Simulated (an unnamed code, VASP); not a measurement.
# Cross-check of GaAs between VASP and the unnamed code, part 2 of 2

Wanted: the spread between two codes on one cell, functional and k mesh. The cell is generated by rule, not measured, and may not be a known phase. The cell is taken from a series of runs on this material, whose earlier steps may have relaxed, scaled, displaced or heated it; both programs get it as it stands.

VASP 6.6.1 and the unnamed code.

So far: The starting structure; the unnamed code: relaxation of cell and atoms, PBE; VASP: relaxation of cell and atoms, PBE; Differences.

**5. VASP: zone-centre phonons, PBE**

Level of this step: PBE; plane waves and PAW (Ga_d, As); invented cell (VASP).

Second derivatives magnify differences that forces hide, and they need a tight electronic threshold.

Input file INCAR:

```
SYSTEM = GaAs
PREC = Accurate
ENCUT = 500
EDIFF = 1E-08
NELM = 120
ISMEAR = 1
SIGMA = 0.2
LREAL = .FALSE.
ALGO = Normal
GGA = PE
NBANDS = 15
LORBIT = 11
LWAVE = .FALSE.
LCHARG = .FALSE.
ISIF = 2
IBRION = 8
LASPH = .TRUE.
GGA_COMPAT = .FALSE.
KPAR = 2
```

Input file POSCAR:

```
GaAs
1.0
    0.0000000000      2.6955587339      2.6955587339
    2.6955587339      0.0000000000      2.6955587339
    2.6955587339      2.6955587339      0.0000000000
Ga As
1 1
Direct
    0.0000000000      0.0000000000      0.0000000000
    0.5000000000      0.5000000000      0.5000000000
```

Input file KPOINTS:

```
Automatic mesh
0
Gamma
16 16 16
0 0 0
```

PAW data sets: Ga_d and As (PBE family, release 64).

The run is started by

```console
$ mpirun -np 2 vasp_std
```

Numbers of over 12 decimals in the logs are rounded to 6 here.

The program printed:

```text
[... set-up lines as in an earlier step ...]
 entering main loop
       N       E                     dE             d eps       ncg     rms          rms(c)
DAV:   1     0.767840451498E+02    0.76784E+02   -0.88943E+03  4541   0.169E+03
DAV:   2    -0.224551161181E+01   -0.79030E+02   -0.75489E+02  4861   0.308E+02
DAV:   3    -0.763781146396E+01   -0.53923E+01   -0.53413E+01  5323   0.637E+01
DAV:   4    -0.770986289529E+01   -0.72051E-01   -0.72015E-01  5193   0.793E+00
[...]
DAV:  14    -0.763135864039E+01   -0.10060E-07   -0.55289E-09  3750   0.821E-04    0.764E-05
DAV:  15    -0.763135865224E+01   -0.11854E-07   -0.10657E-09  2952   0.265E-04    0.146E-05
DAV:  16    -0.763135865371E+01   -0.14670E-08   -0.19033E-10  2679   0.198E-04
   1 F= -.76313587E+01 E0= -.76308573E+01  d E =-.150401E-02
 Linear response reoptimize wavefunctions to high precision
DAV:   1    -0.763135865311E+01    0.59572E-09   -0.48056E-11  2917   0.890E-05
DAV:   2    -0.763135865311E+01    0.45475E-11   -0.16919E-11  2595   0.377E-05
 Linear response DOF=           2
 Linear response progress:
[...]
RMM:  10    -0.162857152369E+00   -0.28896E-07   -0.17399E-08 21404   0.361E-04    0.663E-06
RMM:  11    -0.162857106488E+00    0.45881E-07   -0.65584E-09 21404   0.165E-04    0.186E-06
RMM:  12    -0.162857114822E+00   -0.83337E-08   -0.27890E-09 21660   0.837E-05    0.119E-06
 first order change of Fermi-energy  -0.62619E-03
 force on displaced ion       1 direction 1 :  -1.601   0.000   0.000
 Linear response progress:
  Degree of freedom:   2/  2
       N       E                     dE             d eps       ncg     rms          rms(c)
RMM:   1    -0.405009327884E-01   -0.40501E-01    0.65898E-02 22746   0.101E+00
RMM:   2    -0.411701755522E-01   -0.66924E-03   -0.18652E-03 19408   0.232E-01    0.574E-02
RMM:   3    -0.413555282889E-01   -0.18535E-03   -0.16089E-04 20547   0.809E-02    0.318E-02
RMM:   4    -0.415866418513E-01   -0.23111E-03   -0.43992E-05 19631   0.464E-02    0.591E-03
[...]
RMM:  10    -0.416157626639E-01    0.10504E-06   -0.42731E-10 20513   0.789E-05    0.318E-06
RMM:  11    -0.416157424176E-01    0.20246E-07   -0.19094E-10 21061   0.309E-05    0.797E-07
RMM:  12    -0.416157376196E-01    0.47980E-08   -0.23410E-10 17899   0.161E-05    0.249E-07
 first order change of Fermi-energy   0.16619E-02
 force on displaced ion       2 direction 1 :  -1.593   0.000   0.000
 Linear response finished
```

From OUTCAR (step 5):

```text
  Total        0.0421743      0.0421743      0.0421743     -0.0000000      0.0000000     -0.0000000
  in kB        1.7249737      1.7249737      1.7249737     -0.0000000      0.0000000     -0.0000000
  external PRESSURE =       1.7249737 kB  Pullay stress =       0.0000000 kB

 POSITION                                       TOTAL-FORCE (eV/Angst)
 -----------------------------------------------------------------------------------
      0.00000      0.00000      0.00000        -0.000000     -0.000000     -0.000000
      2.69556      2.69556      2.69556         0.000000      0.000000      0.000000
 -----------------------------------------------------------------------------------
    total drift:                               -0.000000      0.000000      0.000000

[... 1 part as in an earlier step ...]

[... 1 further part left out ...]
```

**6. The unnamed code: zone-centre phonons, PBE**

The same cell, functional, mesh and smearing now go to the unnamed code, which takes its cutoff from its data sets.

The cell is taken from a series of runs on this material, whose earlier steps may have relaxed, scaled, displaced or heated it; both programs get it as it stands.

Input file input.yaml:

```yaml
crystal:
  lattice:
    - [0.0, 2.6955587339, 2.6955587339]
    - [2.6955587339, 0.0, 2.6955587339]
    - [2.6955587339, 2.6955587339, 0.0]
  atoms:
    - { symbol: Ga, position: [0.0, 0.0, 0.0] }
    - { symbol: As, position: [0.5, 0.5, 0.5] }
kpoints:
  mp_grid: { grid: [16, 16, 16] }
hamiltonian:
  xc: pbe
  pseudopotentials: { kind: paw, paw: { folder: soft_1 } }
scf:
  occupations: { method: methfessel_paxton, width: 0.2 }
output:
  eigenvalues: true
phonons:
  method: dfpt
```

The run is started by

```console
$ dft run input.yaml --threads 4 --pin off --max-ram 10240MiB --backend cpu --events-out ev --progress --plain --runs-dir out
```

The program printed:

```text
[...]
Crystal: 2 atoms, lattice volume = 39.172 Å³
Basis set: ecut = 420 eV, 749 PW (Γ), exchange–correlation on 54×54×54 points (8 copies of the dense FFT grid, shifted against one another)
Bands: 18, of which v1, the nominal top of the filled ones, is band 14 counted from 1 (13 counted from 0)
Symmetry: 48 space group operations
k-points: 349 of 4096 (irreducible under 8 space group operations, time reversal used)
[...]
k mesh reduced under 8 symmetry operations, with k and −k counted as one. Each operation leaves every solved perturbation unchanged. A smaller set is not used because it would not reduce the number of displacements times k-points to solve
  ASR residual: 6.457e-5 → 0.000e0 eV/Å²; symmetrization residual: 6.553e-6 eV/Å²
  ASR residual per site (eV/Å²): 6.46e-5 4.88e-5
  Γ frequencies (cm⁻¹): 0.00 0.00 0.00 107.98 107.98 107.98
  non-analytic LO–TO correction: not included (Born effective charges unavailable; polar crystals: no LO–TO splitting at Γ)
[key lines of the parts left out:]
SCF converged after 11 iterations
Free energy (F): -8639.223063 eV
Fermi energy:    9.834942 eV
```

The job ended after 12 s (4 threads of AMD EPYC 9R14 (Zen 4), shared host; peak memory 1.1 GiB).

**7. Side by side**

What differs besides the data sets and the points named for the pairs above, as far as they apply: the data sets hold 28 valence electrons in the unnamed code (on its PAW soft_1 files) and 18 in VASP. Total energies have different zeros and are not compared.

Both answers:

| quantity | unnamed code | VASP | difference |
| --- | --- | --- | --- |
| optical mode 1 to 3 (cm⁻¹) | 108.0 | 109.7 | -1.54 % |

Modes are paired by rising frequency, not by their patterns, so a pair may set unlike modes beside each other; they are those without the splitting of longitudinal modes.

**8. What came out**

```yaml
difference_in_volume_relaxation_of_cell_and_atoms_pbe: -0.25 %
r_m_s_difference_of_the_optical_zone_centre_modes_each_program_s_sorted_by_frequency_zone_centre_phonons_pbe: 1.7 cm⁻¹
difference_in_optical_mode_1_to_3_zone_centre_phonons_pbe: -1.5 %
```

**Reading.** The difference in volume is -0.25 % (relaxation of cell and atoms, PBE), within the 1.2 % picked in this series as the mark of a large difference, as far as the stopping tolerances let one tell. The data sets hold unlike numbers of valence electrons (28 in the unnamed code and 18 in VASP), so part of the differences may come from the potentials. Among the rows given in per cent, the largest difference of the zone-centre phonons, PBE pair is in optical mode 1 to 3, -1.5 %. 1 further pair of this series is not shown here. Such differences can come from data sets, numerical settings and the points named under the comparisons, not from the functional's error against experiment.

[Lines on the potential files, build, host, timing and source positions are cut from VASP's logs without a mark.]

[Logs are printed without paths, hosts, clocks, repeated set-up lines and the standing remarks that a program may print on its own settings, such as how far it seeks lower states.]

[Hosts, paths, dates, database ids (printed as entryN), source tags and the programs' standing remarks are cut or masked in the printed files.]

[VASP runs that did not converge can be left out without a line of their own.]
